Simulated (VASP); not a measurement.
A convergence study with VASP on Ni3Fe (space group no. 221 when undisturbed): a few settings are varied, all else stays as given below, so the limit is that of these other settings. One atom is moved off its site, so that forces are finite.

```
FeNi3
1.0
    3.53935     0.00000     0.00000
    0.00000     3.53935     0.00000
    0.00000     0.00000     3.53935
Fe Ni
1 3
Direct
  0.00000   0.00000   0.01413
  0.00000   0.50000   0.50000
  0.50000   0.00000   0.50000
  0.50000   0.50000   0.00000
```
Starting moments (μB, in the order of the record's atoms Fe Ni Ni Ni): 3.0 0.5 0.5 0.5.

Calculation: PBE GGA, VASP's PBE PAW potentials (set 64) (plane waves; VASP 6.6.1). The last row used: 300 eV cut-off, 9×9×9 Γ-centred mesh, Gaussian smearing of 0.10 eV, potentials Fe Ni.

```json
[
 {"setting": "NBANDS = 19", "E (eV/atom)": "-5.9833", "pressure (GPa)": "-4.09", "largest force (eV/Å)": "0.290", "moment (μB)": "0.000", "irreducible k-points": "75"},
 {"setting": "NBANDS = 20", "E (eV/atom)": "-6.0798", "pressure (GPa)": "-0.82", "largest force (eV/Å)": "0.420", "moment (μB)": "2.000", "irreducible k-points": "75"},
 {"setting": "NBANDS = 21", "E (eV/atom)": "-6.2163", "pressure (GPa)": "-0.37", "largest force (eV/Å)": "0.359", "moment (μB)": "3.940", "irreducible k-points": "75"},
 {"setting": "NBANDS = 22", "E (eV/atom)": "-6.2550", "pressure (GPa)": "0.57", "largest force (eV/Å)": "0.368", "moment (μB)": "4.735", "irreducible k-points": "75"},
 {"setting": "NBANDS = 23", "E (eV/atom)": "-6.2550", "pressure (GPa)": "0.48", "largest force (eV/Å)": "0.368", "moment (μB)": "4.736", "irreducible k-points": "75"},
 {"setting": "NBANDS = 25", "E (eV/atom)": "-6.2550", "pressure (GPa)": "0.41", "largest force (eV/Å)": "0.368", "moment (μB)": "4.737", "irreducible k-points": "75"},
 {"setting": "NBANDS = 29", "E (eV/atom)": "-6.2550", "pressure (GPa)": "0.52", "largest force (eV/Å)": "0.368", "moment (μB)": "4.736", "irreducible k-points": "75"},
 {"setting": "NBANDS = 35", "E (eV/atom)": "-6.2550", "pressure (GPa)": "0.49", "largest force (eV/Å)": "0.368", "moment (μB)": "4.736", "irreducible k-points": "75"},
 {"setting": "NBANDS = 51", "E (eV/atom)": "-6.2550", "pressure (GPa)": "0.47", "largest force (eV/Å)": "0.368", "moment (μB)": "4.736", "irreducible k-points": "75"}
]
```

VASP warned of too few bands at NBANDS = 19; NBANDS = 20; NBANDS = 21; NBANDS = 22; NBANDS = 23.

Left out are rungs that failed or repeat a setting and relaxations that didn't move; long series are thinned to 24 rows.

The structure is a typed Ni3Fe crystal (space group no. 221). The cell was not relaxed at this level, it is distorted from the ideal structure. The spin order is the one that the start imposed; others were not tried in this run. Too few bands cap the moment, so the low moments at 19 to 21 bands are artefacts and not other magnetic states of the crystal.
